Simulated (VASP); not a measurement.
Data:

```
CELL_PARAMETERS angstrom
      3.24143     0.00000     0.00000
      0.00000     6.83302     0.00000
      0.00000     0.00000    32.37266
ATOMIC_POSITIONS crystal
  O  0.00000 0.50000 0.24912
  O  0.00000 0.00000 0.35468
  O  0.50000 0.81479 0.28641
  O  0.50000 0.18521 0.28641
  O  0.00000 0.50000 0.33027
  O  0.00000 0.50000 0.45915
  O  0.50000 0.30269 0.39477
  O  0.50000 0.69731 0.39477
  O  0.00000 0.00000 0.43526
  O  0.00000 0.00000 0.56474
  O  0.50000 0.80718 0.50000
  O  0.50000 0.19282 0.50000
  O  0.00000 0.50000 0.54085
  O  0.00000 0.50000 0.66973
  O  0.50000 0.30269 0.60523
  O  0.50000 0.69731 0.60523
  O  0.00000 0.00000 0.64532
  O  0.50000 0.81479 0.71359
  O  0.50000 0.18521 0.71359
  O  0.00000 0.50000 0.75088
  Sn 0.00000 0.00000 0.29343
  Sn 0.50000 0.50000 0.28591
  Sn 0.00000 0.50000 0.39399
  Sn 0.50000 0.00000 0.39531
  Sn 0.00000 0.00000 0.50000
  Sn 0.50000 0.50000 0.50000
  Sn 0.00000 0.50000 0.60601
  Sn 0.50000 0.00000 0.60469
  Sn 0.00000 0.00000 0.70657
  Sn 0.50000 0.50000 0.71409
```

These are PBE GGA, VASP's PBE PAW potentials (set 64) (plane waves; VASP 6.6.1) values and carry that method's errors. Run with PREC = Normal, LREAL = Auto, EDIFF = 1E-5, 450 eV cut-off, 6×3×1 Γ-centred mesh, Gaussian smearing of 0.050 eV, potentials O Sn_d.

### Question
The ions are relaxed. Give the cell that the relaxation ends in.

### Answer

```
CELL_PARAMETERS angstrom
      3.24143     0.00000     0.00000
      0.00000     6.83302     0.00000
      0.00000     0.00000    32.37266
ATOMIC_POSITIONS crystal
  O  0.00000 0.50000 0.24648
  O  0.00000 0.00000 0.35480
  O  0.50000 0.81492 0.28366
  O  0.50000 0.18508 0.28366
  O  0.00000 0.50000 0.32871
  O  0.00000 0.50000 0.45868
  O  0.50000 0.30418 0.39464
  O  0.50000 0.69582 0.39464
  O  0.00000 0.00000 0.43594
  O  0.00000 0.00000 0.56406
  O  0.50000 0.80724 0.50000
  O  0.50000 0.19276 0.50000
  O  0.00000 0.50000 0.54132
  O  0.00000 0.50000 0.67129
  O  0.50000 0.30418 0.60536
  O  0.50000 0.69582 0.60536
  O  0.00000 0.00000 0.64520
  O  0.50000 0.81492 0.71634
  O  0.50000 0.18508 0.71634
  O  0.00000 0.50000 0.75352
  Sn 0.00000 0.00000 0.29242
  Sn 0.50000 0.50000 0.28324
  Sn 0.00000 0.50000 0.39282
  Sn 0.50000 0.00000 0.39638
  Sn 0.00000 0.00000 0.50000
  Sn 0.50000 0.50000 0.50000
  Sn 0.00000 0.50000 0.60718
  Sn 0.50000 0.00000 0.60362
  Sn 0.00000 0.00000 0.70758
  Sn 0.50000 0.50000 0.71676
```

### Question
How much energy does the relaxation gain?

### Answer
The energy (σ→0) changes by -3.8 meV/atom, in 23 ionic steps.

The cell is a thin slab with vacuum, built from SnO2 (rutile): (110) face.
